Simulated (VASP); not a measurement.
Ca2TiN2:

```
Ca Ti N
1.0
     4.56046    0.00000    0.00000
    -2.28023    3.94948    0.00000
     0.00000    0.00000    4.87051
Ca Ti N
2 1 2
Cartesian
  0.0000 2.6330 2.4353
  2.2802 1.3165 2.4353
  0.0000 0.0000 2.4353
  0.0000 2.6330 0.0000
  2.2802 1.3165 0.0000
```

The cell was built by a generator and needn't be a form met in nature.

```yaml
Program: VASP 6.6.1
Task: relaxation of cell and atoms
Functional: PBE
Potentials_or_basis: VASP PAW PBE potentials, release 64 (Ca_sv, Ti_sv, N)
Cutoff: 520 eV
k_mesh: 4 × 4 × 3
Occupations: gaussian, width 0.15 eV
Spin: no spin polarisation
```

At the start: pressure 9.7 GPa; volume 17.54 Å³/atom.

Problem. Where does the relaxation end?

Solution. Over 10 steps the energy falls by 731.9 meV/atom and the volume is 23.64 Å³/atom (+34.7 %); space group P6/mmm (No. 191, to 0.05 Å).

Step by step:
| step | energy change (eV) | largest force (eV/Å) | pressure (GPa) | volume (Å³) |
| --- | --- | --- | --- | --- |
| 1 | 0.0000 | 0.0000 | 9.68 | 87.72 |
| 2 | -3.1818 | 0.0000 | 7.50 | 99.69 |
| 3 | -3.3148 | 0.0000 | 5.84 | 102.05 |
| 4 | -2.9937 | 0.0000 | 10.63 | 106.04 |
| 5 | -3.2780 | 0.0000 | 6.96 | 103.00 |
| 6 | -3.3454 | 0.0000 | 7.63 | 104.52 |
| 7 | -3.3850 | 0.0000 | 7.14 | 103.70 |
| 8 | -3.3752 | 0.0000 | 7.34 | 104.12 |
| 9 | -3.6318 | 0.0000 | -1.22 | 123.42 |
| 10 | -3.6593 | 0.0000 | 0.23 | 118.20 |

Final structure:
```yaml
crystal:
  lattice:
    - [5.72017, 0.00000, 0.00000]
    - [-2.86009, 4.95381, 0.00000]
    - [0.00000, 0.00000, 4.17140]
  atoms:
    - { symbol: Ca, position: [0.33333, 0.66667, 0.50000] }
    - { symbol: Ca, position: [0.66667, 0.33333, 0.50000] }
    - { symbol: Ti, position: [0.00000, 0.00000, 0.50000] }
    - { symbol: N, position: [0.33333, 0.66667, 0.00000] }
    - { symbol: N, position: [0.66667, 0.33333, 0.00000] }
```

Caveat: the k mesh is coarse (spacing up to 0.43 Å⁻¹), so the values aren't converged; the volume moved by over 15 % at a fixed basis, so the end points are rough.

Cost: the PBE cell relaxation behind this (5 atoms in its input) needed 3.6 min of wall time on one MPI rank of Intel Xeon 6975P-C (Granite Rapids). Launch command: `mpirun -np 1 vasp_std > vasp.out`. The host was shared with other jobs.
